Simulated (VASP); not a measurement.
# HF: screened Coulomb integrals of an active space by constrained RPA

HF, molecule in box, 2 atoms in the cell.

| Functional | Screened U within a state, mean (eV) | Screened U' between states, mean (eV) | Screened J (eV) | Bare U within a state, mean (eV) | Bare U' between states, mean (eV) | Time (s) |
|---|---|---|---|---|---|---|
| LDA | 13.70 | 10.21 | 0.41 | 18.45 | 12.88 | 19 |
| PBE | 13.69 | 10.15 | 0.41 | 18.46 | 12.81 | 22 |
| r2SCAN | 14.01 | 10.24 | 0.40 | 18.50 | 12.72 | 35 |
| PBE0 | 14.17 | 10.23 | 0.39 | 18.46 | 12.54 | 30 |
| HSE06 | 14.09 | 10.22 | 0.40 | 18.47 | 12.60 | 40 |

Limits: the cutoff lies under the usual one of these potentials, so the numbers hold a basis-set error; the periodic box is only 5.29 Å wide at its narrowest and no larger one was tried.

## Input of the first row

INCAR.step1:
```
SYSTEM = HF
ENCUT    = 420            ! plane-wave cutoff, eV
PREC     = Accurate       ! precision mode
ISMEAR   = -1             ! smearing method
SIGMA    = 0.02           ! smearing width, eV
LASPH    = .TRUE.         ! aspherical terms in the spheres
EDIFF    = 1E-7           ! SCF threshold, eV
GGA      = CA             ! functional
ALGO     = Normal         ! electronic algorithm
NELM     = 150            ! most SCF steps
LWAVE    = .TRUE.         ! write WAVECAR
LCHARG   = .FALSE.        ! write CHGCAR
```

INCAR.step2, as INCAR.step1 but for:
```
- ALGO = Normal
- NELM = 150
+ ALGO = Exact
+ NELM = 1
+ NBANDS = 124
+ LOPTICS = .TRUE.
```

INCAR.step3:
```
SYSTEM = HF
ENCUT    = 420            ! plane-wave cutoff, eV
PREC     = Accurate       ! precision mode
ISMEAR   = -1             ! smearing method
SIGMA    = 0.02           ! smearing width, eV
LASPH    = .TRUE.         ! aspherical terms in the spheres
GGA      = CA             ! functional
ALGO     = CRPA           ! electronic algorithm
NBANDS   = 124            ! bands
ENCUTGW  = 90             ! cutoff of the response function
PRECFOCK = Fast         
LOCALIZED_BASIS= BLOCH        
LWAVE    = .FALSE.        ! write WAVECAR
LCHARG   = .FALSE.        ! write CHGCAR
NCRPA_BANDS= 3 4 5        
NTARGET_STATES= 3 4 5         
```

KPOINTS:
```
k-points
0
Gamma
  1 1 1
```

POSCAR:
```
HF
1.0
    5.7800000000      0.0000000000      0.0000000000
    0.0000000000      5.2900000000      0.0000000000
    0.0000000000      0.0000000000      5.3900000000
F H
1 1
Direct
    0.4325259500      0.5273345900      0.4635621500
    0.5674740500      0.4726654100      0.5364378500
```

Commands (each step's output is kept before the next begins):
```
cat potpaw_LDA.64/F_GW/POTCAR potpaw_LDA.64/H_GW/POTCAR > POTCAR
cp INCAR.step1 INCAR
mpirun -np 4 vasp_std > vasp.out
cp INCAR.step2 INCAR
mpirun -np 4 vasp_std > vasp.out
cp INCAR.step3 INCAR
mpirun -np 4 vasp_std > vasp.out
```

Changes of the last row against the first:
```
(all steps)
- GGA = CA
+ GGA = PE
+ LHFCALC = True
+ HFSCREEN = 0.2
- cat potpaw_LDA.64/F_GW/POTCAR potpaw_LDA.64/H_GW/POTCAR > POTCAR
+ cat potpaw_PBE.64/F_GW/POTCAR potpaw_PBE.64/H_GW/POTCAR > POTCAR
```

VASP 6.6.1 took 19 s on 4 cores (Intel Xeon Platinum 8559C (Emerald Rapids)), a shared host.
